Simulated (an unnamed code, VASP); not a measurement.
# WSeS: VASP beside the unnamed code

Wanted: the spread between two codes on one cell, functional and k mesh. Of the first pair: The structure shown is the start of the unnamed-code relaxation below; VASP solves that cell, so the two are compared at the walk's first step.

Method: plane waves, with VASP 6.6.1 beside it; LDA, in the unnamed code.

## Step 1: Set-up

The cell holds 3 atoms: 1 W, 1 S and 1 Se. Cell: a = 3.252 Å, b = 3.253 Å, c = 33.700 Å, α = 90.0°, β = 90.0°, γ = 120.0°. Vacuum lies along c.

## Step 2: unnamed code: relaxation, LDA

The unnamed code runs on its PAW soft_1 files.

The two programs are compared at the cell with which this relaxation starts, whose forces are those of its first step.

The input, input.yaml:

```yaml
crystal:
  lattice:
    - [3.2525, 0.0, 0.0]
    - [-1.62625, 2.8167476258, 0.0]
    - [0.0, 0.0, 33.7]
  atoms:
    - { symbol: W, position: [0.3333333333, 0.6666666667, 0.5] }
    - { symbol: S, position: [0.6666666667, 0.3333333333, 0.5480712166] }
    - { symbol: Se, position: [0.6666666667, 0.3333333333, 0.4519287834] }
  periodic: [true, true, false]
kpoints:
  mp_grid: { grid: [9, 9, 1] }
hamiltonian:
  xc: lda
  pseudopotentials: { kind: paw, paw: { folder: soft_1 }, xc_functional: pbe }
scf:
  occupations: { method: fermi_dirac, width: 0.02 }
relax:
  f_tol: 0.01
  max_steps: 100
  cell: {}
```

Run with:

```sh
> dft run input.yaml --threads 3 --pin off --max-ram 92160MiB --backend cuda --events-out ev --progress --plain --runs-dir out --devices 1 --max-vram 13GiB
```

Numbers of over 12 decimals in the logs are rounded to 6 here.

What it wrote:

```text
GPUs: using 1 of 1 available (devices: 1).
Engine: dft, x86_64-unknown-linux-gnu
Pseudopotentials: kind: paw
Pseudopotential: W, paw, valence charge 14, recommended cutoff 420 eV (normal), soft_1/W.paw
Pseudopotential: S, paw, valence charge 6, recommended cutoff 420 eV (normal), soft_1/S.paw
Pseudopotential: Se, paw, valence charge 16, recommended cutoff 420 eV (normal), soft_1/Se.paw
Functional definition: SPW92
  exchange = slater_x
  correlation = pw_c
device memory: the entry about to start is reckoned to put 1.7 GiB on a device that reports 58.1 GiB free (of which the cap on the GPU budget leaves the run 13.0 GiB)
GPU FFT provider: cuFFT
GPU libraries: cuBLAS 13.8.2, cuFFT 12.4.0, cuSOLVER 12.3.4
Crystal: 3 atoms, lattice volume = 308.742 Å³
Basis set: ecut = 420 eV, 6161 PW (Γ)
Bands: 22, of which v1, the nominal top of the filled ones, is band 18 counted from 1 (17 counted from 0)
Symmetry: 6 space group operations
Space group: P3m1 (ITA 156), of the structure as read, at distance tolerance 6.8e-5 Å
k-points: 12 of 81 (time reversal used)
Non-local potential: W, projectors of the file, l = 0: 3, l = 1: 2, l = 2: 2, l = 3: 1
Non-local potential: S, projectors of the file, l = 0: 2, l = 1: 2, l = 2: 1
Non-local potential: Se, projectors of the file, l = 0: 2, l = 1: 2, l = 2: 3, l = 3: 1
PAW form: soft (Blöchl's): semilocal exchange-correlation on the pseudo side does not see the compensation charge
PAW frozen core: W, regenerated for the run's functional, and the local potential with it (the file was generated under x = pbe(κ = 0.804, μ = 0.219515), c = pbe(β = 0.066725))
PAW frozen core: S, regenerated for the run's functional, and the local potential with it (the file was generated under x = pbe(κ = 0.804, μ = 0.219515), c = pbe(β = 0.066725))
PAW frozen core: Se, regenerated for the run's functional, and the local potential with it (the file was generated under x = pbe(κ = 0.804, μ = 0.219515), c = pbe(β = 0.066725))
PAW one-centre angular grid: W, 590 points (default); XC on 64 Gauss nodes
PAW one-centre angular grid: S, 110 points (default); XC on 64 Gauss nodes
PAW one-centre angular grid: Se, 590 points (default); XC on 64 Gauss nodes
Initial density: superposition of atomic densities (neutral atoms: chi_scale 0, normalization atom)
Initial wavefunctions: pseudopotential atomic-orbital guess
GPU buffer pool allocated for 138240 grid points (all kernels)
GPU transforms: local potential and band sums: pruned to the plane-wave sphere, on 24×24×225
Functional: x = slater, c = lda
SCF iter   1: F=—  HF=-16385.874882 eV  |F-HF|=—  |Δ(HF+E_count)|=         —  Δρ=1.66e-2  dr2=1.23e0  ethr=3.10e-3  ⟨swp⟩=17.2  Hψ=2354  notcnv=0
preconditioner: auto → Resta (q_TF=auto, 1.907 Å⁻¹)  ε∞=2.1  [insulator: Δε(μ)=1.611 eV  Ē_g=8.628 eV  σ=0.020 eV  W_gap=1.00  n_scr=20 (ndim 8)  ℏωp=9.0 eV  f_vac=0.784  D(μ)=0.00/eV (n_scr^D=0)  ε∞_Penn≈2.1  vacuum switching on, ρ_ref=5.4e-3 e/Å³]
SCF iter   2: F=—  HF=-16385.549276 eV  |F-HF|=—  |Δ(HF+E_count)|=   3.26e-1  Δρ=7.79e-3  dr2=5.86e-1  ethr=3.10e-3  ⟨swp⟩=3.9  Hψ=574  notcnv=0
SCF iter   3: F=—  HF=-16385.625467 eV  |F-HF|=—  |Δ(HF+E_count)|=   7.62e-2  Δρ=6.97e-3  dr2=1.61e0  ethr=1.63e-3  ⟨swp⟩=4.9  Hψ=566  notcnv=0  recentre
SCF iter   4: F=—  HF=-16385.474460 eV  |F-HF|=—  |Δ(HF+E_count)|=   1.51e-1  Δρ=2.12e-3  dr2=1.06e-2  ethr=1.63e-3  ⟨swp⟩=3.7  Hψ=505  notcnv=0
SCF iter   5: F=—  HF=-16385.478926 eV  |F-HF|=—  |Δ(HF+E_count)|=   4.47e-3  Δρ=1.53e-3  dr2=2.44e-2  ethr=2.95e-5  ⟨swp⟩=5.2  Hψ=828  notcnv=0
SCF iter   6: F=—  HF=-16385.475434 eV  |F-HF|=—  |Δ(HF+E_count)|=   3.49e-3  Δρ=3.65e-4  dr2=1.07e-3  ethr=2.95e-5  ⟨swp⟩=3.5  Hψ=499  notcnv=0
SCF iter   7: F=—  HF=-16385.475154 eV  |F-HF|=—  |Δ(HF+E_count)|=   2.80e-4  Δρ=1.11e-4  dr2=3.85e-5  ethr=2.97e-6  ⟨swp⟩=3.7  Hψ=666  notcnv=0
SCF iter   8: F=—  HF=-16385.475355 eV  |F-HF|=—  |Δ(HF+E_count)|=   2.01e-4  Δρ=2.84e-5  dr2=3.86e-6  ethr=1.07e-7  ⟨swp⟩=2.9  Hψ=524  notcnv=0
SCF iter   9: F=—  HF=-16385.475356 eV  |F-HF|=—  |Δ(HF+E_count)|=   9.71e-7  Δρ=7.22e-6  dr2=2.55e-7  ethr=1.07e-8  ⟨swp⟩=3.2  Hψ=579  notcnv=0
SCF iter  10: F=-16385.475356 eV  HF=-16385.475356 eV  |F-HF|=1.97e-8  |Δ(HF+E_count)|=   2.47e-7  Δρ=1.91e-6  dr2=1.60e-8  ethr=2.78e-10  ⟨swp⟩=7.8  Hψ=1264  notcnv=0
SCF 1 converged in 10 iterations: F = -16385.475356 eV  dr2 = 1.60e-8
  greatest PAW one-centre occupation: 1.000 electrons in one spin orbital (limit 2), on the Se atom at site 2 (counted from 0), in its partial waves of l = 2
relax step   1: F+E_penalty+E_count = -16385.47535629 eV  Δ(F+E_penalty+E_count) = +0.000e0 eV  max|allowed force component| = 2.485e0 eV/Å  Δτ_max = 0.0000 Å  P = -4.152 N/m  Ω = 308.742 Å³  fix = [c, alpha, beta]  reactions: c +0.000 N/m  (10 SCF iters, dr2 threshold 1.00e-7 eV, accepted)
[...]
relax step   4: F+E_penalty+E_count = -16385.64233436 eV  Δ(F+E_penalty+E_count) = -8.381e-4 eV  max|allowed force component| = 6.644e-2 eV/Å  Δτ_max = 0.0087 Å  P = +0.065 N/m  Ω = 296.226 Å³  energy of the carried Pulay correction = +6.747e-4 eV  fix = [c, alpha, beta]  reactions: c +0.000 N/m  (7 SCF iters, dr2 threshold 3.00e-7 eV, accepted)
[...]
relax step   5: F+E_penalty+E_count = -16385.64246615 eV  Δ(F+E_penalty+E_count) = -1.318e-4 eV  max|allowed force component| = 3.019e-3 eV/Å  Δτ_max = 0.0028 Å  P = +0.012 N/m  Ω = 296.133 Å³  energy of the carried Pulay correction = +6.799e-4 eV  fix = [c, alpha, beta]  reactions: c +0.000 N/m  (5 SCF iters, dr2 threshold 2.76e-7 eV, accepted)
[...]
relax step   6: F+E_penalty+E_count = -16385.64181305 eV  Δ(F+E_penalty+E_count) = +6.531e-4 eV  max|allowed force component| = 2.961e-3 eV/Å  Δτ_max = 0.0000 Å  P = +0.009 N/m  Ω = 296.133 Å³  fix = [c, alpha, beta]  reactions: c +0.000 N/m  stress off target by 9.31e-3 N/m on what of the cell is left free  SCF on the basis re-selected at this cell (its energy is not comparable with the rows above)  (9 SCF iters)
basis re-selected at this cell: Δ(F+E_penalty+E_count) = +6.531e-4 eV, ΔP = -0.003 N/m vs the last step (what re-selecting the basis moved, of the pressure what is left beyond the Pulay correction that the steps carried, after the strain that the cell walked since its last selection, with what the two solves' SCF thresholds leave and, on support functions, any second-order correction that the steps lacked; it is no m [...]
SCF converged after 9 iterations
Free energy (F): -16385.641813 eV
Harris-Foulkes:  -16385.641813 eV  (|F-HF|=1.31e-10)
Internal energy: -16385.641813 eV  (E = F + TS)
E sigma→0 (E₀):  -16385.641813 eV
Fermi energy:    -4.739404 eV
--- Per-component energies (eV) ---
  E_band       = -1152.688131
  E_kinetic    = 643.189428
  E_local      = -96029.411203  (includes V_loc(G=0)·N_el)
  E_nonlocal   = -334.120497
  E_hartree    = 47673.172090
  E_xc         = -440.288279
  E_vxc        = -406.929139  (∫ρ·V_xc dr)
  E_paw        = -10947.184435  (= ΣΔE_a)
  E_vpaw       = -371.760662  (= ΣTr[D̂ρ^β])
  E_aug_tail   = -0.000211  (compensation charges beyond the density's cutoff)
  E_ewald      = 43046.347487
  E_core_change = 2.653807  (= ΣΔE_core)
  E_smearing   = -0.000000  (= −TS)
  E_closure    = -0.000000  (closes the sum)
  Σ components = -16385.641813   (vs F -16385.641813, Δ=0.00e0)
--- Forces (eV/Å), atoms counted from 1 ---
  atom   1  W      0.00000000     0.00000000    -0.00259256
  atom   2  S      0.00000000    -0.00000000     0.00161425
  atom   3  Se     0.00000000    -0.00000000     0.00208435
  max |Σ_I F_I| component: 1.11e-3 eV/Å
--- 2D stress c σ (N/m, compression-positive) ---
        0.009308       0.000000       0.000000
        0.000000       0.009308       0.000000
        0.000000       0.000000       0.000000
  P = ½ c Tr σ = 0.0093 N/m
--- Band table (eV; the first three rows and the last of 12) ---
  k-point 0: bands = [... 14 lower, -7.9934, -6.8858, -6.8858, -5.8348, -2.5567, -2.5567, -2.2758, -2.2758]
  k-point 1: bands = [... 14 lower, -8.2192, -7.1513, -6.9208, -5.8984, -3.0043, -2.7564, -2.5475, -2.1643]
  k-point 2: bands = [... 14 lower, -8.1691, -7.3093, -7.2569, -6.3592, -3.5877, -2.9325, -2.5956, -1.5255]
  k-point 11: bands = [... 14 lower, -9.4504, -8.9895, -8.0067, -5.6723, -3.7894, -2.5729, -1.6805, -0.0878]
--- Relaxed structure (5 steps of the walk, 5 accepted, 1 SCFs on fresh bases) ---
  F+E_penalty+E_count = -16385.64181305 eV   max|allowed force component| = 2.961e-3 eV/Å   (the final SCF, on the basis selected at the relaxed cell)
  cell:  # Å, volume = 296.1331 Å³
    - [3.185394, 0.0, 0]
    - [-1.592697, 2.758632, 0]
    - [0, 0, 33.7]
  atoms:
    - { symbol: W, position: [0.333333, 0.666667, 0.501696] }
    - { symbol: S, position: [0.666667, 0.333333, 0.547008] }
    - { symbol: Se, position: [0.666667, 0.333333, 0.451295] }
```

It took 18 s on 1 × NVIDIA H100 80GB HBM3 (shared by up to 6 runs) with 3 threads of AMD EPYC 7R13 (Zen 3), shared host; peak memory 0.98 GiB.

## Step 3: VASP: single point, LDA, start cell, pair 1

The same cell, functional (in two slightly different forms), mesh and smearing now go to VASP, with its own data sets.

Lines of VASP's logs that name or quote its potential files are left out.

The input, INCAR:

```
SYSTEM = WSeS
PREC = Accurate
ENCUT = 520
EDIFF = 1E-06
NELM = 120
ISMEAR = -1
SIGMA = 0.02
LREAL = .FALSE.
ALGO = Normal
GGA = PW92
NBANDS = 15
LASPH = .TRUE.
LORBIT = 11
LWAVE = .FALSE.
LCHARG = .FALSE.
ISIF = 2
LDIPOL = .TRUE.
IDIPOL = 3
DIPOL = 0.5 0.5 0.5
LVHAR = .TRUE.
GGA_COMPAT = .FALSE.
EFERMI = MIDGAP
NELMDL = -8
KPAR = 2
```

The input, POSCAR:

```
WSeS
1.0
    3.2525000000      0.0000000000      0.0000000000
   -1.6262500000      2.8167480000      0.0000000000
    0.0000000000      0.0000000000     33.7000000000
W S Se
1 1 1
Direct
    0.3333333333      0.6666666667      0.5000000000
    0.6666666666      0.3333333334      0.5480712166
    0.6666666666      0.3333333334      0.4519287834
```

The input, KPOINTS:

```
Automatic mesh
0
Gamma
9 9 1
0 0 0
```

The projector-augmented-wave data sets are W, S and Se (LDA family, release 64).

Run with:

```sh
> mpirun -np 2 vasp_std
```

What it wrote:

```text
[banner, memory and clock lines left out]
running    2 mpi-ranks, on    1 nodes
 distrk:  each k-point on    1 cores,    2 groups
 distr:  one band on    1 cores,    1 groups

 POSCAR found type information on POSCAR W S Se
 POSCAR found :  3 types and       3 ions
|                                                                             |
|               ----> ADVICE to this user running VASP <----                  |
|                                                                             |
|     You enforced a specific xc type in the INCAR file but a different       |
|     [... a line on the potential file left out ...]
|     I HOPE YOU KNOW WHAT YOU ARE DOING!                                     |
|                                                                             |

 LDA part: xc-table for (Slater(with rela. corr.)+PW92), standard interpolation
 POSCAR, INCAR and KPOINTS ok, starting setup
 FFT: planning ... GRIDC
 FFT: planning ... GRID_SOFT
 FFT: planning ... GRID
 WAVECAR not read
 entering main loop
       N       E                     dE             d eps       ncg     rms          rms(c)
DAV:   1     0.139327134429E+03    0.13933E+03   -0.54294E+03   360   0.825E+02
DAV:   2    -0.661929634503E+01   -0.14595E+03   -0.13518E+03   636   0.148E+02
DAV:   3    -0.258955585764E+02   -0.19276E+02   -0.19057E+02   500   0.704E+01
DAV:   4    -0.262966587371E+02   -0.40110E+00   -0.39861E+00   466   0.133E+01
DAV:   5    -0.263054368332E+02   -0.87781E-02   -0.87718E-02   486   0.186E+00
DAV:   6    -0.263057788104E+02   -0.34198E-03   -0.34195E-03   472   0.387E-01
DAV:   7    -0.263057963600E+02   -0.17550E-04   -0.17549E-04   508   0.842E-02
DAV:   8    -0.263057972279E+02   -0.86788E-06   -0.86784E-06   496   0.187E-02    0.239E+01
DAV:   9    -0.252689591851E+02    0.10368E+01   -0.29010E+00   537   0.123E+01    0.973E+00
DAV:  10    -0.251417122515E+02    0.12725E+00   -0.13688E+00   458   0.896E+00    0.551E+00
DAV:  11    -0.250172622006E+02    0.12445E+00   -0.19957E-01   465   0.409E+00    0.523E-01
DAV:  12    -0.250178467500E+02   -0.58455E-03   -0.35849E-02   507   0.128E+00    0.274E-01
DAV:  13    -0.250168469770E+02    0.99977E-03   -0.29847E-03   493   0.380E-01    0.129E-01
DAV:  14    -0.250169104659E+02   -0.63489E-04   -0.24870E-04   486   0.111E-01    0.728E-02
[...]
DAV:  19    -0.250176894595E+02   -0.67787E-04   -0.17361E-06   466   0.669E-03    0.373E-03
DAV:  20    -0.250177892402E+02   -0.99781E-04   -0.76112E-06   465   0.884E-03    0.380E-03
DAV:  21    -0.250178181085E+02   -0.28868E-04   -0.67344E-07   443   0.362E-03    0.275E-03
DAV:  22    -0.250178389892E+02   -0.20881E-04   -0.42766E-07   377   0.306E-03    0.158E-03
DAV:  23    -0.250178464178E+02   -0.74287E-05   -0.17610E-07   376   0.189E-03    0.129E-03
DAV:  24    -0.250178491842E+02   -0.27663E-05   -0.38279E-08   390   0.966E-04    0.666E-04
DAV:  25    -0.250178523565E+02   -0.31723E-05   -0.97029E-08   348   0.868E-04    0.266E-04
DAV:  26    -0.250178532401E+02   -0.88363E-06   -0.16311E-08   390   0.421E-04
   1 F= -.25017853E+02 E0= -.25017853E+02  d E =-.399675E-19
```

Hardware: 2 MPI ranks of AMD EPYC 9R45 (Zen 5), shared host.

From OUTCAR (step 3):

```text
ion  position               nearest neighbor table
   1  0.333  0.667  0.500-   2 2.48   3 2.48   2 2.48   3 2.48   2 2.48   3 2.48
   2  0.667  0.333  0.548-   1 2.48   1 2.48   1 2.48
   3  0.667  0.333  0.452-   1 2.48   1 2.48   1 2.48

  LATTYP: Found a hexagonal cell.
 ALAT       =     3.2525000000
 C/A-ratio  =    10.3612605688

 Subroutine GETGRP returns: Found  6 space group operations
 (whereof  6 operations were pure point group operations)

The static configuration has the point symmetry C_3v.

 Found     12 irreducible k-points:

   k-points           NKPTS =     12   k-points in BZ     NKDIM =     12   number of bands    NBANDS=     15

   dimension x,y,z NGX =    24 NGY =   24 NGZ =  252
   dimension x,y,z NGXF=    48 NGYF=   48 NGZF=  504

   ENCUT  =  520.0 eV  38.22 Ry    6.18 a.u.   6.05  6.05 62.66*2*pi/ulx,y,z

   NELECT =      18.0000    total number of electrons

 k-points in reciprocal lattice and weights: Automatic mesh
   0.00000000  0.00000000  0.00000000       0.012
   0.11111111  0.00000000  0.00000000       0.074
   0.22222222  0.00000000  0.00000000       0.074
   0.33333333  0.00000000  0.00000000       0.074
   0.44444444  0.00000000  0.00000000       0.074
   0.11111111  0.11111111  0.00000000       0.074
   0.22222222  0.11111111  0.00000000       0.148
   0.33333333  0.11111111  0.00000000       0.148
   0.44444444  0.11111111  0.00000000       0.074
   0.22222222  0.22222222  0.00000000       0.074
   0.33333333  0.22222222  0.00000000       0.148
   0.33333333  0.33333333  0.00000000       0.025

 dipolmoment           0.000000      0.000000      0.028118 electrons x Angstroem

 average (electrostatic) potential at core
       1 -49.7036       2 -95.4388       3 -67.9417

 E-fermi :  -2.8513

 k-point     1 :       0.0000    0.0000    0.0000
  band No.  band energies     occupation
    ...
      5      -6.2468      2.00000
      6      -5.7287      2.00000
      7      -5.0706      2.00000
      8      -5.0706      2.00000
      9      -3.8557      2.00000
     10      -1.0334      0.00000
     11      -1.0334      0.00000
     12      -0.2843      0.00000
     13      -0.2843      0.00000
     14       0.9426      0.00000
    ...

 k-point     2 :       0.1111    0.0000    0.0000
  band No.  band energies     occupation
    ...
      5      -6.2445      2.00000
      6      -6.0614      2.00000
      7      -5.3651      2.00000
      8      -4.9001      2.00000
      9      -3.9456      2.00000
     10      -1.3085      0.00000
     11      -0.9861      0.00000
     12      -0.8390      0.00000
     13      -0.2132      0.00000
     14       1.4352      0.00000
    ...

 k-point     3 :       0.2222    0.0000    0.0000
  band No.  band energies     occupation
    ...
      5      -7.1026      2.00000
      6      -5.9647      2.00000
      7      -5.5786      2.00000
      8      -5.1300      2.00000
      9      -4.3963      2.00000
     10      -1.5876      0.00000
     11      -1.2037      0.00000
     12      -0.8841      0.00000
     13       0.2478      0.00000
     14       2.1123      0.00000
    ...

  Total       -2.4809303     -2.4809310     -1.7349918      0.0000000      0.0000000      0.0000000
  in kB      -12.8744873    -12.8744908     -9.0035298      0.0000000      0.0000000      0.0000000
  external PRESSURE =     -11.5841693 kB  Pullay stress =       0.0000000 kB

  energy-cutoff  :      520.00
  volume of cell :      308.74
      direct lattice vectors                 reciprocal lattice vectors
     3.252500000  0.000000000  0.000000000     0.307455803  0.177509667  0.000000000
    -1.626250000  2.816748000  0.000000000     0.000000000  0.355019334  0.000000000
     0.000000000  0.000000000 33.700000000     0.000000000  0.000000000  0.029673591

 POSITION                                       TOTAL-FORCE (eV/Angst)
 -----------------------------------------------------------------------------------
     -0.00000      1.87783     16.85000         0.000000     -0.000000      2.524794
      1.62625      0.93892     18.47000        -0.000000      0.000000     -1.792757
      1.62625      0.93892     15.23000        -0.000000      0.000000     -0.732037
 -----------------------------------------------------------------------------------
    total drift:                                0.000000     -0.000001     -0.000154

  FREE ENERGIE OF THE ION-ELECTRON SYSTEM (eV)
  ---------------------------------------------------
  free  energy   TOTEN  =       -25.0178532401 eV

  energy  without entropy=      -25.0178532401  energy(sigma->0) =      -25.01785324

 vacuum level on the upper side and lower side of the slab         2.306         1.751

 total charge
# of ion       s       p       d       tot
------------------------------------------
    1        0.543   0.642   4.210   5.394
    2        1.359   2.304   0.000   3.662
    3        1.477   2.391   0.079   3.947
--------------------------------------------------
tot          3.378   5.337   4.289  13.004

[... 3 further parts left out ...]
```

This run has no spin polarisation, so a moment on W, if there is one, isn't seen.

## Step 4: Side by side

Known differences besides the potentials themselves: the unnamed code cuts the interaction across the vacuum, VASP repeats the sheet with a dipole correction (LDIPOL); the data sets hold 36 valence electrons in the unnamed code (on its PAW soft_1 files) and 18 in VASP; the cutoff is 420 eV in the unnamed code and 520 eV in VASP; VASP's log shows a relativistic correction to its local exchange, the unnamed code's none. Total energies have different zeros and are not compared.

Forces (eV/Å; atoms numbered as in POSCAR):

```tsv
atom	unnamed code x, y, z	VASP x, y, z
W1	0.000, 0.000, 2.485	0.000, 0.000, 2.525
S2	0.000, 0.000, -1.750	0.000, 0.000, -1.793
Se3	0.000, 0.000, -0.735	0.000, 0.000, -0.732
```

The forces differ by 19 meV/Å r.m.s., which is 1.8 % of the r.m.s. force of 1.061 eV/Å (both taken over all components). Where the cell holds vacuum, a pressure given here is an average over it and none of the material.

## Step 5: unnamed code: relaxation, LDA

This run makes the geometry at which the two programs are then compared.

The structure compared here is the end of the unnamed-code relaxation.

This is the run of step 2 again, met here at its other cell.

(Part 1 of 2 ends here.)

[Lines on the potential files, build, host, timing and source positions are cut from VASP's logs without a mark.]

[Logs are printed without paths, hosts, clocks, repeated set-up lines and the standing remarks that a program may print on its own settings, such as how far it seeks lower states.]

[Hosts, paths, dates, database ids (printed as entryN), source tags and the programs' standing remarks are cut or masked in the printed files.]

[VASP runs that did not converge can be left out without a line of their own.]
